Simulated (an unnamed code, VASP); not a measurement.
# Two plane-wave programs on KSiTe2

The input INCAR:

```
SYSTEM = KSiTe2
PREC = Accurate
ENCUT = 520
EDIFF = 1E-7
ISMEAR = -1
SIGMA = 0.1
LREAL = .False.
LASPH = .True.
NELM = 80
ALGO = Fast
ISIF = 2
LWAVE = .False.
LCHARG = .True.
GGA = PE
LELF = .True.
LVHAR = .True.
NBANDS = 35
```

Contents of KPOINTS:

```
Automatic mesh
0
Gamma
  6 6 6
  0 0 0
```

POSCAR

```
KSiTe2
1.0
   -4.1721740000      4.1721740000      3.5481430000
    4.1721740000     -4.1721740000      3.5481430000
    4.1721740000      4.1721740000     -3.5481430000
K Si Te
2 2 4
Direct
    0.2500000000      0.2500000000      0.0000000000
    0.7500000000      0.7500000000      0.0000000000
    0.7500000000      0.2500000000      0.5000000000
    0.2500000000      0.7500000000      0.5000000000
    0.1754400000      0.3245600000      0.5000000000
    0.3245600000      0.8245600000      0.1491200000
    0.8245600000      0.6754400000      0.5000000000
    0.6754400000      0.1754400000      0.8508800000
```

Input for the unnamed code:

```yaml
crystal:
  lattice:
    - [-4.172174, 4.172174, 3.548143]
    - [4.172174, -4.172174, 3.548143]
    - [4.172174, 4.172174, -3.548143]
  atoms:
    - { symbol: K, position: [0.25, 0.25, 0.0] }
    - { symbol: K, position: [0.75, 0.75, 0.0] }
    - { symbol: Si, position: [0.75, 0.25, 0.5] }
    - { symbol: Si, position: [0.25, 0.75, 0.5] }
    - { symbol: Te, position: [0.17544, 0.32456, 0.5] }
    - { symbol: Te, position: [0.32456, 0.82456, 0.14912] }
    - { symbol: Te, position: [0.82456, 0.67544, 0.5] }
    - { symbol: Te, position: [0.67544, 0.17544, 0.85088] }
  symmetry: { tolerance: 0.0003 }
kpoints:
  mp_grid: { grid: [6, 6, 6], shift: [0, 0, 0] }
  band_path:
    path:
      - [0.0, 0.0, 0.0]
      - [0.0, 0.0, 0.5]
      - [-0.5, 0.5, 0.5]
      - [0.0, 0.0, 0.0]
      - [0.4308079, 0.4308079, -0.4308079]
      - [-0.4308079, 0.5691921, 0.4308079]
      - [-0.5, 0.5, 0.5]
      - [0.0, 0.0, 0.5]
      - [0.25, 0.25, 0.25]
      - [0.0, 0.5, 0.0]
      - [0.0, 0.0, 0.0]
    npoints: 6
magnetization:
  spin_polarized: false
scf:
  occupations: { method: fermi_dirac }
  lower_state_search: "off"
  max_iter: 200
hamiltonian:
  pseudopotentials: { kind: paw }
  xc: pbe
basis:
  ecutwfc: 420
  fft_grid_basis: typed
output:
  forces: true
  stress: true
  eigenvalues: true
  bader: true
  populations: true
  elf: true
  write_potential: true
  volumetric_format: npy
  dos:
    e_range: [-12, 8]
    de: 0.05
    projected: { site_lists: { K: [K], Si: [Si], Te: [Te] } }
checkpoint:
  read: saved_state
```

Alike in both runs: task single point; functional PBE; k mesh 6 × 6 × 6; no spin polarisation.

|  | VASP | unnamed code |
| --- | --- | --- |
| version | VASP 6.6.1 | unnamed code |
| potentials or method | VASP PAW PBE potentials, release 64 (K_sv, Si, Te) | PAW plane waves |
| plane-wave cutoff (eV) | 520 | 420 |
| occupations | fermi-dirac, width 0.1 eV | fermi-dirac |
| valence electrons in the cell | 50 | 90 |

The unnamed code gave:

* pressure (GPa): 0.3
* largest component of the traceless stress (GPa): 1.14
* rms of the force components (eV/Å): 0.124

**Question.** Which values does VASP return?

**Answer.** Pressure (GPa): 0.4; largest component of the traceless stress (GPa): 1.15; rms of the force components (eV/Å): 0.119.

Atom by atom the forces differ by 0.005 eV/Å (rms over components). The two sets of potentials don't hold the same shells in valence.

Spin-orbit coupling is left out, which matters for the levels of Te.
